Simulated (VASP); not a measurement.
Output of a VASP run:

OSZICAR:
```
       N       E                     dE             d eps       ncg     rms          rms(c)
DAV:   1    -0.286324407717E+02   -0.28632E+02   -0.80417E-06  1132   0.163E-02    0.627E-03
DAV:   2    -0.286324396109E+02    0.11608E-05   -0.21356E-06   746   0.153E-02    0.272E-03
DAV:   3    -0.286324395045E+02    0.10646E-06   -0.72173E-07   638   0.404E-03    0.168E-03
DAV:   4    -0.286324394688E+02    0.35676E-07   -0.16126E-07   588   0.145E-03
   1 F= -.28632439E+02 E0= -.28631242E+02  d E =-.239571E-02
```

**OUTCAR**
```
------------------------ aborting loop because EDIFF is reached ----------------------------------------
  FORCE on cell =-STRESS in cart. coord.  units (eV):
  Direction    XX          YY          ZZ          XY          YZ          ZX
  --------------------------------------------------------------------------------------
  Total       -0.6999288     -1.0062897     -0.3000605      0.0000000      0.0000000      0.0000000
  in kB       -1.0442405     -1.5013076     -0.4476674      0.0000000      0.0000000      0.0000000
  external PRESSURE =      -0.9977385 kB  Pullay stress =       0.0000000 kB
  volume of cell :     1073.90
      direct lattice vectors                 reciprocal lattice vectors
     6.655986122  0.000000000  0.000000000     0.150240698  0.000000000  0.000000000
     0.000000000  4.706493122  0.000000000     0.000000000  0.212472424  0.000000000
     0.000000000  0.000000000 34.281047589     0.000000000  0.000000000  0.029170637
 POSITION                                       TOTAL-FORCE (eV/Angst)
 -----------------------------------------------------------------------------------
      6.31056      0.00000     24.79448        -0.004654      0.000000     -0.014013
      3.42180      2.35325     23.22687         0.029225      0.000000      0.001487
      0.02432      0.00000     20.58801        -0.004811      0.000000     -0.011275
      3.37835      2.35325     18.38469         0.012691      0.000000      0.003547
      0.05036      0.00000     15.89636         0.012691      0.000000     -0.003547
      3.35231      2.35325     13.69303        -0.004811      0.000000      0.011275
      0.09380      0.00000     11.05418         0.029225      0.000000     -0.001487
      2.98256      2.35325      9.48657        -0.004654      0.000000      0.014013
      1.76648      0.00000     22.94369        -0.002857      0.000000     -0.015531
      4.98531      2.35325     25.59907        -0.007749      0.000000      0.015641
      1.71267      0.00000     18.28008        -0.002756      0.000000     -0.022818
      5.02446      2.35325     20.73927        -0.019088      0.000000      0.015016
      1.69647      0.00000     13.54177        -0.019088      0.000000     -0.015016
      5.04067      2.35325     16.00097        -0.002756      0.000000      0.022818
      1.65732      0.00000      8.68197        -0.007749      0.000000     -0.015641
      5.09447      2.35325     11.33736        -0.002857      0.000000      0.015531
 -----------------------------------------------------------------------------------
    total drift:                               -0.000692     -0.000000      0.000004
  FREE ENERGIE OF THE ION-ELECTRON SYSTEM (eV)
  ---------------------------------------------------
  free  energy   TOTEN  =       -28.6324394688 eV

  energy  without entropy=      -28.6300437539  energy(sigma->0) =      -28.63124161

 total charge

# of ion       s       p       d       tot
------------------------------------------
    1        0.786   0.318   9.353  10.458
    2        0.739   0.349   9.361  10.449
    3        0.740   0.352   9.360  10.452
    4        0.739   0.351   9.361  10.452
    5        0.739   0.351   9.361  10.452
    6        0.740   0.352   9.360  10.452
    7        0.739   0.349   9.361  10.449
    8        0.786   0.318   9.353  10.458
    9        1.373   1.947   0.025   3.346
   10        1.383   1.930   0.022   3.335
   11        1.374   1.943   0.025   3.342
   12        1.375   1.941   0.024   3.339
   13        1.375   1.941   0.024   3.339
   14        1.374   1.943   0.025   3.342
   15        1.383   1.930   0.022   3.335
   16        1.373   1.947   0.025   3.346
--------------------------------------------------
tot         17.018  18.264  75.063 110.344
```
(Selected blocks of OUTCAR.)

### POSCAR
```
HgTe(110) slab
1
    6.6559861216     0.0000000000     0.0000000000
    0.0000000000     4.7064931215     0.0000000000
    0.0000000000     0.0000000000    34.2810475893
Hg Te
8 8
Direct
  0.9481023273   0.0000000000   0.7232707430
  0.5140930863   0.5000000000   0.6775425162
  0.0036532224   0.0000000000   0.6005654670
  0.5075662377   0.5000000000   0.5362929797
  0.0075662377   0.0000000000   0.4637070203
  0.5036532224   0.5000000000   0.3994345330
  0.0140930863   0.0000000000   0.3224574838
  0.4481023273   0.5000000000   0.2767292570
  0.2653970458   0.0000000000   0.6692819169
  0.7489962761   0.5000000000   0.7467412619
  0.2573132023   0.0000000000   0.5332416403
  0.7548786020   0.5000000000   0.6049778250
  0.2548786020   0.0000000000   0.3950221750
  0.7573132023   0.5000000000   0.4667583597
  0.2489962761   0.0000000000   0.2532587381
  0.7653970458   0.5000000000   0.3307180831
```

Task: Reconstruct the remaining input files.

Result: This is not unique; one that fits is the input of the run itself, PBE GGA, plane waves, VASP's PBE PAW potentials (set 64).

### INCAR
```
! general
SYSTEM  = HgTe(110) slab
PREC    = Normal
ENCUT   = 400   ! plane-wave cut-off (eV)
LREAL   = .False.   ! projection in real space or not
LASPH   = .True.   ! aspherical one-centre terms

! electronic loop
EDIFF   = 1E-6
NELM    = 100
NELMIN  = 4
ALGO    = Normal
LMAXMIX = 6   ! l cut-off of mixed one-centre charges

! smearing
ISMEAR  = 0   ! Gaussian
SIGMA   = 0.05   ! width (eV)

! functional
GGA     = PE   ! PBE

! output
LWAVE   = .False.
LCHARG  = .False.
LORBIT  = 11   ! lm-projected
LVHAR   = .True.

! other
LDIPOL  = .True.
IDIPOL  = 3
DIPOL   = 0.5 0.5 0.5
```

### KPOINTS
```
Automatic mesh
0
Gamma
3 4 1
0 0 0
```

POTCAR, in this order: Hg Te (PBE.64 set). Program: vasp_std. Read from the step before: WAVECAR.

The cell is a thin slab with vacuum, built from HgTe (zinc blende): (110) face.
